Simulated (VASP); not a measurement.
# BRh (P1) in VASP: a series of runs

One crystal, BRh, is run at these levels: PBE; tasks: single point, molecular dynamics.

All numbers are computed with VASP 6.6.1; they aren't measurements. Logs are shortened: lines on timing, memory, paths and dates and some standing lists are left out, and cuts for length are marked.

### Step 1. Starting point

The typed cell holds 8 atoms: a = 4.140 Å, b = 4.093 Å, c = 4.870 Å, α = 89.41°, β = 67.37°, γ = 89.10°.

The cell was built by a generator and needn't be a form met in nature.

### Step 2. Single point, PBE

Input file INCAR:

```
SYSTEM = BRh
  ALGO = Normal
  EDIFF = 1E-7
  ENCUT = 520
  GGA = PE
  ISIF = 2
  ISMEAR = 0
  LASPH = .True.
  LCHARG = .True.
  LELF = .True.
  LREAL = .False.
  LVHAR = .True.
  LWAVE = .False.
  NBANDS = 46
  NELM = 80
  PREC = Accurate
  SIGMA = 0.1
```

Input file KPOINTS:

```
k-points
0
Gamma
  4 4 3
  0 0 0
```

Input file POSCAR:

```
BRh
1.0
    4.1399170000      0.0324630000     -0.0382540000
    0.0323210000      4.0926880000      0.0091460000
    1.9152620000      0.0253110000      4.4777500000
Rh B
4 4
Direct
    0.2341266309      0.8612023736      0.0863627320
    0.2678454952      0.3171302937      0.4082250434
    0.7792987704      0.1272081608      0.8799063926
    0.6909631332      0.6378341976      0.6079134548
    0.1981016921      0.8384561404      0.6176223912
    0.3025570127      0.3783903334      0.9442343271
    0.7823856044      0.1543318249      0.3832882274
    0.6779134736      0.6425041683      0.1150407144
```

Potentials or basis: VASP PAW PBE potentials, release 64 (Rh_pv, B).

The run is started by

```console
$ cat potpaw_PBE.64/Rh_pv/POTCAR potpaw_PBE.64/B/POTCAR > POTCAR
$ mpirun -np 1 vasp_std > vasp.out
```

OUTCAR:

```text
SYSTEM = BRh
   EDIFF = 1E-7
   ENCUT = 520
   GGA = PE
   ISIF = 2
   ISMEAR = 0
   LASPH = .True.
   LREAL = .False.
   NELM = 80
   PREC = Accurate

 ion  position               nearest neighbor table
   1  0.234  0.861  0.086-   6 2.08   8 2.08   6 2.21   7 2.22   5 2.35   3 2.37   8 2.44   2 2.49
                             5 2.53   4 2.54   3 2.67   2 2.74   4 2.82
   2  0.268  0.317  0.408-   5 2.17   7 2.17   7 2.18   8 2.20   6 2.22   5 2.34   1 2.49   3 2.53
                             4 2.55   4 2.67   6 2.68   3 2.74   1 2.74
   3  0.779  0.127  0.880-   5 2.07   6 2.13   8 2.24   8 2.36   1 2.37   7 2.42   7 2.46   4 2.52
                             2 2.53   6 2.54   4 2.56   1 2.67   2 2.74
   4  0.691  0.638  0.608-   6 2.09   5 2.17   7 2.23   5 2.28   7 2.34   8 2.42   8 2.45   3 2.52
                             1 2.54   2 2.55   3 2.56   2 2.67   1 2.82
   5  0.198  0.838  0.618-   3 2.07   2 2.17   4 2.17   4 2.28   2 2.34   1 2.35   1 2.53
   6  0.303  0.378  0.944-   1 2.08   4 2.09   3 2.13   1 2.21   2 2.22   3 2.54   2 2.68
   7  0.782  0.154  0.383-   2 2.17   2 2.18   1 2.22   4 2.23   4 2.34   3 2.42   3 2.46
   8  0.678  0.643  0.115-   1 2.08   2 2.20   3 2.24   3 2.36   4 2.42   1 2.44   4 2.45

  LATTYP: Found a triclinic cell.
 ALAT       =     4.1402210064
 B/A-ratio  =     1.1763206171
 C/A-ratio  =     0.9885525034
 COS(alpha) =     0.0103570356
 COS(beta)  =     0.0157163835
 COS(gamma) =     0.3847761238

  Lattice vectors:

 A1 = (  -4.1399170000,  -0.0324630000,   0.0382540000)
 A2 = (  -1.9152620000,  -0.0253110000,  -4.4777500000)
 A3 = (  -0.0323210000,  -4.0926880000,  -0.0091460000)

Analysis of symmetry for initial positions (statically):
=====================================================================
 Subroutine PRICEL returns:
 Original cell was already a primitive cell.

 Routine SETGRP: Setting up the symmetry group for a
 triclinic supercell.

 Subroutine GETGRP returns: Found  1 space group operations
 (whereof  1 operations were pure point group operations)
 out of a pool of  2 trial point group operations.

The static configuration has the point symmetry C_1 .

Analysis of symmetry for dynamics (positions and initial velocities):
=====================================================================
 Subroutine PRICEL returns:
 Original cell was already a primitive cell.

 Routine SETGRP: Setting up the symmetry group for a
 triclinic supercell.

 Subroutine GETGRP returns: Found  1 space group operations
 (whereof  1 operations were pure point group operations)
 out of a pool of  2 trial point group operations.

The dynamic configuration has the point symmetry C_1 .

 Subroutine INISYM returns: Found  1 space group operations
 (whereof  1 operations are pure point group operations),
 and found     1 'primitive' translations

----------------------------------------------------------------------------------------

                                     Primitive cell

  volume of cell :      76.1630

  direct lattice vectors                    reciprocal lattice vectors
     4.139917000  0.032463000 -0.038254000     0.240612938 -0.001670212 -0.102907608
     0.032321000  4.092688000  0.009146000    -0.001921267  0.244354618 -0.000559462
     1.915262000  0.025311000  4.477750000     0.002059512 -0.000513374  0.222448437

  length of vectors
     4.140221006  4.092825841  4.870227329     0.261700881  0.244362812  0.222458563

  position of ions in fractional coordinates (direct lattice)
     0.234126631  0.861202374  0.086362732
     0.267845495  0.317130294  0.408225043
     0.779298770  0.127208161  0.879906393
     0.690963133  0.637834198  0.607913455
     0.198101692  0.838456140  0.617622391
     0.302557013  0.378390333  0.944234327
     0.782385604  0.154331825  0.383288227
     0.677913474  0.642504168  0.115040714

  ion indices of the primitive-cell ions
   primitive index   ion index
                 1           1
                 2           2
                 3           3
                 4           4
                 5           5
                 6           6
                 7           7
                 8           8

----------------------------------------------------------------------------------------

 KPOINTS: k-points

Automatic generation of k-mesh.
 Grid dimensions read from file:
 generate k-points for:    4    4    3

 Generating k-lattice:

  Cartesian coordinates                     Fractional coordinates (reciprocal lattice)
     0.060153235 -0.000417553 -0.025726902     0.250000000 -0.000000000 -0.000000000
    -0.000480317  0.061088655 -0.000139865    -0.000000000  0.250000000 -0.000000000
     0.000686504 -0.000171125  0.074149479     0.000000000  0.000000000  0.333333333

  Length of vectors
     0.065425220  0.061090703  0.074152854

  Shift w.r.t. Gamma in fractional coordinates (k-lattice)
     0.000000000  0.000000000  0.000000000

 Subroutine IBZKPT returns following result:
 ===========================================

 Found     26 irreducible k-points:

 Following reciprocal coordinates:
            Coordinates               Weight
  0.000000  0.000000  0.000000      1.000000
  0.250000  0.000000 -0.000000      2.000000
  0.500000  0.000000 -0.000000      1.000000
 -0.000000  0.250000 -0.000000      2.000000
  0.250000  0.250000 -0.000000      2.000000
  0.500000  0.250000  0.000000      2.000000
[... 16 lines left out ...]
  0.000000 -0.250000  0.333333      2.000000
  0.250000 -0.250000  0.333333      2.000000
 [... further k-points ...]
   k-points           NKPTS =     26   k-points in BZ     NKDIM =     26   number of bands    NBANDS=     46
   number of dos      NEDOS =    301   number of ions     NIONS =      8
   total plane-waves  NPLWV =  34560
   dimension x,y,z NGX =    32 NGY =   30 NGZ =   36
   dimension x,y,z NGXF=    64 NGYF=   60 NGZF=   72
   ions per type =               4   4
   NGX,Y,Z   is equivalent  to a cutoff of  12.85, 12.19, 12.29 a.u.
   NGXF,Y,Z  is equivalent  to a cutoff of  25.70, 24.37, 24.58 a.u.
 SYSTEM =  BRh
   PREC   = accura    normal or accurate (medium, high low for compatibility)
   ISTART =      0    job   : 0-new  1-cont  2-samecut
   ICHARG =      2    charge: 1-file 2-atom 10-const
   ISPIN  =      1    spin polarized calculation?
   LNONCOLLINEAR =      F non collinear calculations
   LSORBIT =      F    spin-orbit coupling
   LASPH  =      T    aspherical Exc in radial PAW
   ENCUT  =  520.0 eV  38.22 Ry    6.18 a.u.   7.70  7.61  9.06*2*pi/ulx,y,z
   NELM   =     80;   NELMIN=  2; NELMDL= -5     # of ELM steps
   EDIFF  = 0.1E-06   stopping-criterion for ELM
   LREAL  =      F    real-space projection
   EDIFFG = 0.1E-05   stopping-criterion for IOM
   NSW    =      0    number of steps for IOM
   IBRION =     -1    ionic relax: 0-MD 1-quasi-New 2-CG
   NFREE  =      0    steps in history (QN), initial steepest desc. (CG)
   ISIF   =      2    stress and relaxation
   ISYM   =      2    0-nonsym 1-usesym 2-fastsym
   POTIM  = 0.5000    time-step for ionic-motion
   TEBEG  =    0.0;   TEEND  =   0.0 temperature during run
   PSTRESS=    0.0 pullay stress
   NELECT =      72.0000    total number of electrons
   NUPDOWN=      -1.0000    fix difference up-down
   EMIN   =  10.00;   EMAX   =-10.00  energy-range for DOS
   EFERMI =   0.00;   METHOD = LEGACY
   ISMEAR =     0;   SIGMA  =   0.10  broadening in eV -4-tet -1-fermi 0-gaus
   EFERMI_NEDOS =   21; number of points for ismear=-14 and -15
   IALGO  =     38    algorithm
   IMIX   =      4    mixing-type and parameters
     AMIX     =   0.40;   BMIX     =  1.00
     AMIX_MAG =   1.60;   BMIX_MAG =  1.00
  volume/ion in A,a.u.               =       9.52        64.25
  Fermi-wavevector in a.u.,A,eV,Ry     =   1.606711  3.036243 35.123697  2.581519
  Thomas-Fermi vector in A             =   2.702855
   LORBIT       =      0    0 simple, 1 ext, 2 COOP (PROOUT), +10 PAW based schemes
   GGA     = PE    functional components
   LHFCALC =     F    Hartree Fock is set to
   AEXX    =    0.0000 exact exchange contribution
   IVDW    =     0    specifies the selected vdW correction
   LEPSILON=     F    determine dielectric tensor
   LRPA    =     F    only Hartree local field effects (RPA)
 non-spin polarized calculation
 Gauss-broadening in eV      SIGMA  =   0.10
  energy-cutoff  :      520.00
  volume of cell :       76.16
 maximum number of plane-waves:      2064
 NGX is ok and might be reduce to    32
   NGX = 15   NGY = 15   NGZ = 19

 number of electron      71.9999999 magnetization

 Free energy of the ion-electron system (eV)
  ---------------------------------------------------
  ext. energy  EPLUGINS =         0.00000000
  ---------------------------------------------------
  free energy    TOTEN  =       -53.47463227 eV

  energy without entropy =      -53.45816409  energy(sigma->0) =      -53.46639818

 E-fermi :  12.0484     XC(G=0): -13.8827

 val. band max:       12.0197941406   @ k =   0.0000   0.0000   0.0000
 cond. band min:      12.0507000966   @ k =   0.5000   0.0000  -0.0000
 fundamental gap:      0.0309059559
 Fermi energy:        12.0483868680

 k-point     1 :       0.0000    0.0000    0.0000
  band No.  band energies     occupation
      1     -35.6870      2.00000
      2     -35.5413      2.00000
      3     -35.4262      2.00000
      4     -35.3295      2.00000
      5     -35.2825      2.00000
      6     -35.0905      2.00000
[... 38 lines left out ...]
     45      17.5881      0.00000
     46      17.9397      0.00000

 k-point     2 :       0.2500    0.0000   -0.0000
  band No.  band energies     occupation
      1     -35.6465      2.00000
      2     -35.5526      2.00000
      3     -35.4377      2.00000
      4     -35.2946      2.00000
      5     -35.2411      2.00000
      6     -35.1552      2.00000
[... 38 lines left out ...]
     45      17.5592      0.00000
     46      17.7602      0.00000

 k-point     3 :       0.5000    0.0000   -0.0000
  band No.  band energies     occupation
      1     -35.6032      2.00000
      2     -35.5596      2.00000
      3     -35.4075      2.00000
      4     -35.3255      2.00000
      5     -35.1989      2.00000
      6     -35.1911      2.00000
[... 38 lines left out ...]
     45      17.7142      0.00000
     46      17.9832      0.00000

 k-point     4 :      -0.0000    0.2500   -0.0000
  band No.  band energies     occupation
      1     -35.6768      2.00000
      2     -35.5585      2.00000
      3     -35.4162      2.00000
      4     -35.3429      2.00000
      5     -35.2874      2.00000
      6     -35.1329      2.00000
[... 920 lines left out ...]
     45      18.0008      0.00000
     46      18.1237      0.00000

 k-point    23 :       0.0000   -0.2500    0.3333
  band No.  band energies     occupation
      1     -35.6239      2.00000
      2     -35.5567      2.00000
      3     -35.4031      2.00000
      4     -35.3473      2.00000
      5     -35.2530      2.00000
      6     -35.1418      2.00000
[... 38 lines left out ...]
     45      17.4300      0.00000
     46      18.0564      0.00000

 k-point    24 :       0.2500   -0.2500    0.3333
  band No.  band energies     occupation
      1     -35.6713      2.00000
      2     -35.5720      2.00000
      3     -35.4223      2.00000
      4     -35.3288      2.00000
      5     -35.2541      2.00000
      6     -35.1810      2.00000
[... 38 lines left out ...]
     45      17.9542      0.00000
     46      18.2646      0.00000

 [... further k-points ...]

------------------------ aborting loop because EDIFF is reached ----------------------------------------

  FORCE on cell =-STRESS in cart. coord.  units (eV):
  Direction    XX          YY          ZZ          XY          YZ          ZX
  --------------------------------------------------------------------------------------
  -------------------------------------------------------------------------------------
  Total       17.6085701     17.4150655     13.1840554     -0.1881343      1.6374540     -4.2733875
  in kB      370.4167813    366.3461867    277.3419614     -3.9576232     34.4457531    -89.8956832
  external PRESSURE =     338.0349765 kB  Pullay stress =       0.0000000 kB

 VOLUME and BASIS-vectors are now :
 -----------------------------------------------------------------------------
  energy-cutoff  :      520.00
  volume of cell :       76.16
      direct lattice vectors                 reciprocal lattice vectors
     4.139917000  0.032463000 -0.038254000     0.240612938 -0.001670212 -0.102907608
     0.032321000  4.092688000  0.009146000    -0.001921267  0.244354618 -0.000559462
     1.915262000  0.025311000  4.477750000     0.002059512 -0.000513374  0.222448437

 POSITION                                       TOTAL-FORCE (eV/Angst)
 -----------------------------------------------------------------------------------
      1.16251      3.53442      0.38563        -5.523296     -1.935913      1.853703
      1.90097      1.31694      1.82058         2.885344      1.199486     -0.650934
      4.91559      0.56819      3.91135         4.154921      2.168536      1.675790
      4.04546      2.64827      2.70149        -1.695413      0.558531     -2.325323
      2.03013      3.45360      2.76565         0.551878     -0.628614     -0.762703
      3.07325      1.58236      4.21993        -1.319199     -0.918744      0.159735
      3.97810      0.66673      1.68775        -0.279031     -0.283705      0.339333
      3.04760      2.65449      0.49507         1.224796     -0.159576     -0.289602
 -----------------------------------------------------------------------------------
    total drift:                               -0.000016      0.000120      0.000125

  FREE ENERGIE OF THE ION-ELECTRON SYSTEM (eV)
  ---------------------------------------------------
  free  energy   TOTEN  =       -53.4746322692 eV

  energy  without entropy=      -53.4581640894  energy(sigma->0) =      -53.46639818
```

It took 99 s on 1 thread of Intel Xeon Platinum 8375C at 2.90GHz (Ice Lake), shared host; peak memory 0.22 GiB.

Results:

```
Free energy            : -53.4746 eV
Pressure               : 33.8 GPa
Largest force          : 6.139 eV/Å
Band gap on the k mesh : none (metal or under the smearing width)
```

Forces on the atoms (eV/Å):
```
Rh  -5.523 -1.936  1.854
Rh   2.885  1.199 -0.651
Rh   4.155  2.169  1.676
Rh  -1.695  0.559 -2.325
B    0.552 -0.629 -0.763
B   -1.319 -0.919  0.160
B   -0.279 -0.284  0.339
B    1.225 -0.160 -0.290
```

Caveat: the k mesh is coarse (spacing up to 0.47 Å⁻¹), so the values aren't converged; the pressure on the cell as given is tens of GPa; forces of over 1 eV/Å show positions far from the minimum, so gaps and moduli don't describe the material at rest.

(Continued in part 2 of 2.)
